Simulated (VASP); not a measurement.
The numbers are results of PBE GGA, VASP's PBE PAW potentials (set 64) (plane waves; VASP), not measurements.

A VASP calculation is set up with these files.

File KPOINTS:
```
K-points
0
G
  5 5 5
0 0 0
```

File POSCAR:
```
K2S
1.0
  0.0000000000   3.7791000000   3.7791000000
  3.7791000000   0.0000000000   3.7791000000
  3.7791000000   3.7791000000   0.0000000000
K S
2 1
Cart
  1.8895500000   1.8895500000   1.8895500000
  5.6686500000   5.6686500000   5.6686500000
  0.0000000000   0.0000000000   0.0000000000
```

### INCAR
```
NELM = 100
ISIF = 2   ! forces and stress, cell fixed
GGA = PE   ! PBE
ENCUT = 400
ISMEAR = 0
LREAL = .FALSE.   ! projection in real space or not
EDIFF = 1E-6
LCHARG = .FALSE.
LASPH = .TRUE.
LWAVE = .FALSE.
SIGMA = 0.05   ! width (eV)
PREC = Accurate
ALGO = Normal
SYSTEM = K2S
```

POTCAR, in this order: K_sv S (PBE.64 set). Program: vasp_std.

The resulting files:

**OSZICAR**
```
       N       E                     dE             d eps       ncg     rms          rms(c)
DAV:   1     0.132680983018E+03    0.13268E+03   -0.97276E+03   320   0.104E+03
DAV:   2    -0.854780465377E+00   -0.13354E+03   -0.13080E+03   376   0.299E+02
DAV:   3    -0.106746529092E+02   -0.98199E+01   -0.98039E+01   608   0.642E+01
DAV:   4    -0.108730721413E+02   -0.19842E+00   -0.19840E+00   440   0.853E+00
DAV:   5    -0.108832863641E+02   -0.10214E-01   -0.10214E-01   560   0.121E+00    0.500E+00
DAV:   6    -0.947816703428E+01    0.14051E+01   -0.43782E+00   416   0.853E+00    0.438E+00
DAV:   7    -0.939671691569E+01    0.81450E-01   -0.10606E+00   416   0.370E+00    0.342E+00
DAV:   8    -0.941375794027E+01   -0.17041E-01   -0.22761E-01   352   0.199E+00    0.586E-01
DAV:   9    -0.940772253752E+01    0.60354E-02   -0.68038E-02   400   0.857E-01    0.545E-01
DAV:  10    -0.941335345659E+01   -0.56309E-02   -0.80402E-03   336   0.401E-01    0.839E-02
DAV:  11    -0.941357903048E+01   -0.22557E-03   -0.25615E-03   448   0.168E-01    0.412E-02
DAV:  12    -0.941387737751E+01   -0.29835E-03   -0.96894E-04   360   0.114E-01    0.472E-02
DAV:  13    -0.941387390000E+01    0.34775E-05   -0.52534E-05   408   0.258E-02    0.189E-02
DAV:  14    -0.941387210690E+01    0.17931E-05   -0.26977E-05   336   0.160E-02    0.395E-03
DAV:  15    -0.941387205000E+01    0.56902E-07   -0.79311E-07   352   0.461E-03
   1 F= -.94138720E+01 E0= -.94138720E+01  d E =-.179503E-13
```

File OUTCAR:
```
------------------------ aborting loop because EDIFF is reached ----------------------------------------
  FORCE on cell =-STRESS in cart. coord.  units (eV):
  Direction    XX          YY          ZZ          XY          YZ          ZX
  --------------------------------------------------------------------------------------
  Total       -0.4072609     -0.4072609     -0.4072609      0.0000000      0.0000000     -0.0000000
  in kB       -6.0448865     -6.0448865     -6.0448865      0.0000000      0.0000000     -0.0000000
  external PRESSURE =      -6.0448865 kB  Pullay stress =       0.0000000 kB
  volume of cell :      107.94
      direct lattice vectors                 reciprocal lattice vectors
     0.000000000  3.779100000  3.779100000    -0.132306634  0.132306634  0.132306634
     3.779100000  0.000000000  3.779100000     0.132306634 -0.132306634  0.132306634
     3.779100000  3.779100000  0.000000000     0.132306634  0.132306634 -0.132306634
  FREE ENERGIE OF THE ION-ELECTRON SYSTEM (eV)
  ---------------------------------------------------
  free  energy   TOTEN  =        -9.4138720500 eV

  energy  without entropy=       -9.4138720500  energy(sigma->0) =       -9.41387205
```
(Selected blocks of OUTCAR.)

The compound is K2S in the antifluorite structure. The cell was not relaxed at this level.
